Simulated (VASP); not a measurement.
Input of a VASP 6.6.1 run:

File INCAR:

```
ALGO = Fast
EDIFF = 1E-7
ENCUT = 520
GGA = PE
ISIF = 2
ISMEAR = -1
LASPH = True
LCHARG = False
LREAL = False
LWAVE = False
NBANDS = 69
NELM = 80
PREC = Accurate
SIGMA = 0.1
```

File KPOINTS:

```
k-points
0
Gamma
  3 3 2
```

File POSCAR:

```
Ba3Tl2RuCl2O5
1.0
    0.0153960000      4.4626000000     -0.0410090000
    4.5424440000      0.0153960000     -0.0043300000
    2.2915460000      2.3585710000    -12.7850310000
Tl Ba Cl O Ru
2 3 2 5 1
Direct
    0.5868899970      0.5753971050      0.8297019193
    0.4177875864      0.4261972230      0.1670818409
    0.0197387711      0.0094435393      0.9970759275
    0.1593144770      0.1350849244      0.6638262946
    0.8343358011      0.8172978983      0.3322536976
    0.7015979176      0.7002636357      0.5760839398
    0.2809896512      0.2933073661      0.4147739551
    0.4863040371      0.4841873125     -0.0002395280
    0.5799078137      0.0914674221      0.8175018509
    0.0924419962      0.5818990104      0.8053463010
    0.4171700699      0.9192847419      0.1825251554
    0.9130474222      0.4178770950      0.1973669388
    0.7415220535      0.1911910847      0.5251230963
```

Potentials or basis: VASP PAW PBE potentials, release 64 (Tl_d, Ba_sv, Cl, O, Ru_pv).

Launch:

```sh
$ cat potpaw_PBE.64/Tl_d/POTCAR potpaw_PBE.64/Ba_sv/POTCAR potpaw_PBE.64/Cl/POTCAR potpaw_PBE.64/O/POTCAR potpaw_PBE.64/Ru_pv/POTCAR > POTCAR
$ mpirun -np 1 vasp_std > vasp.out
```

(1) Predict the pressure.

(2) Estimate the largest force.

(3) Predict the band gap on the k mesh.

Answers

(1) 1.1 GPa.

(2) 2.762 eV/Å.

(3) none (metal or under the smearing width).

Caveat: the k mesh is coarse (spacing up to 0.48 Å⁻¹), so the values aren't converged.

Timing: the PBE single point behind this (13 atoms in its input) needed 3.1 min (wall time) on one MPI rank of Intel Xeon 6975P-C (Granite Rapids). The host was shared with other jobs.
